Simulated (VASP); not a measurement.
Level of theory: PBE GGA, VASP's PBE PAW potentials (set 64) (plane waves; VASP).

A VASP calculation is set up with these files.

**INCAR**
```
ALGO = Normal
DIPOL = 0.5 0.5 0.5
EDIFF = 1E-6
ENCUT = 400
GGA = PE
IDIPOL = 3
ISMEAR = 0
LASPH = .True.
LCHARG = .False.
LDIPOL = .True.
LMAXMIX = 4
LORBIT = 11
LREAL = .False.
LVHAR = .True.
LWAVE = .False.
NELM = 100
NELMIN = 4
PREC = Normal
SIGMA = 0.05
SYSTEM = MgSe(110) slab
```

File KPOINTS:
```
K-points
0
Gamma
 5 4 1
0 0 0
```

File POSCAR:
```
MgSe(110) slab
3.8919610
  0.9999999107   0.0000000000   0.0000000000
  0.0000000000   1.4142134454   0.0000000000
  0.0000000000   0.0000000000   6.8852015053
Mg Se
6 6
Direct
  0.0000000000   0.0000000000   0.3306206815
  0.5000000000   0.5000000000   0.3807199517
  0.0000000000   0.0000000000   0.4704974737
  0.5000000000   0.5000000000   0.5295025263
  0.0000000000   0.0000000000   0.6192800483
  0.5000000000   0.5000000000   0.6693793185
  0.5000000000   0.0000000000   0.3932584327
  0.0000000000   0.5000000000   0.3141122675
  0.5000000000   0.0000000000   0.5385760474
  0.0000000000   0.5000000000   0.4614239526
  0.5000000000   0.0000000000   0.6858877325
  0.0000000000   0.5000000000   0.6067415673
```

POTCAR, in this order: Mg Se (PBE.64 set). Program: vasp_std. Read from the step before: WAVECAR.

What VASP printed:

### OSZICAR
```
       N       E                     dE             d eps       ncg     rms          rms(c)
DAV:   1    -0.431041085785E+02   -0.43104E+02   -0.12173E-04   739   0.727E-02    0.989E-03
DAV:   2    -0.431040911206E+02    0.17458E-04   -0.38690E-05   649   0.374E-02    0.584E-03
DAV:   3    -0.431040865544E+02    0.45662E-05   -0.20038E-05   655   0.214E-02    0.397E-03
DAV:   4    -0.431040866941E+02   -0.13971E-06   -0.44099E-06   640   0.879E-03
   1 F= -.43104087E+02 E0= -.43104087E+02  d E =-.232640E-12
```

**OUTCAR**
```
------------------------ aborting loop because EDIFF is reached ----------------------------------------
  FORCE on cell =-STRESS in cart. coord.  units (eV):
  Direction    XX          YY          ZZ          XY          YZ          ZX
  --------------------------------------------------------------------------------------
  Total        4.4070685     -7.6033683      0.3050720      0.0000000      0.0000000      0.0000000
  in kB       12.3005171    -21.2216718      0.8514829      0.0000000      0.0000000      0.0000000
  external PRESSURE =      -2.6898906 kB  Pullay stress =       0.0000000 kB
  volume of cell :      574.03
      direct lattice vectors                 reciprocal lattice vectors
     3.891960653  0.000000000  0.000000000     0.256939905  0.000000000  0.000000000
     0.000000000  5.504063575  0.000000000     0.000000000  0.181683948  0.000000000
     0.000000000  0.000000000 26.796935736     0.000000000  0.000000000  0.037317700
 POSITION                                       TOTAL-FORCE (eV/Angst)
 -----------------------------------------------------------------------------------
      0.00000      0.00000      8.85962         0.000000      0.000000     -0.014534
      1.94598      2.75203     10.20213         0.000000      0.000000     -0.016317
      0.00000      0.00000     12.60789         0.000000      0.000000     -0.011134
      1.94598      2.75203     14.18905         0.000000      0.000000      0.011134
      0.00000      0.00000     16.59481         0.000000      0.000000      0.016317
      1.94598      2.75203     17.93731         0.000000      0.000000      0.014534
      1.94598      0.00000     10.53812         0.000000      0.000000     -0.003097
      0.00000      2.75203      8.41725         0.000000      0.000000     -0.006097
      1.94598      0.00000     14.43219         0.000000      0.000000      0.001279
      0.00000      2.75203     12.36475         0.000000      0.000000     -0.001279
      1.94598      0.00000     18.37969         0.000000      0.000000      0.006097
      0.00000      2.75203     16.25881         0.000000      0.000000      0.003097
 -----------------------------------------------------------------------------------
    total drift:                                0.000000      0.000000      0.000000
  FREE ENERGIE OF THE ION-ELECTRON SYSTEM (eV)
  ---------------------------------------------------
  free  energy   TOTEN  =       -43.1040866941 eV

  energy  without entropy=      -43.1040866941  energy(sigma->0) =      -43.10408669

 total charge

# of ion       s       p       d       tot
------------------------------------------
    1        0.157   0.111   0.027   0.295
    2        0.148   0.121   0.032   0.300
    3        0.143   0.117   0.032   0.292
    4        0.143   0.117   0.032   0.292
    5        0.148   0.121   0.032   0.300
    6        0.157   0.111   0.027   0.295
    7        1.438   2.500   0.013   3.952
    8        1.439   2.420   0.010   3.869
    9        1.436   2.480   0.011   3.928
   10        1.436   2.480   0.011   3.928
   11        1.439   2.420   0.010   3.869
   12        1.438   2.500   0.013   3.952
--------------------------------------------------
tot          9.523  15.498   0.251  25.271
```
(Selected blocks of OUTCAR.)

The cell is a thin slab with vacuum, built from MgSe (rock salt): (110) face.
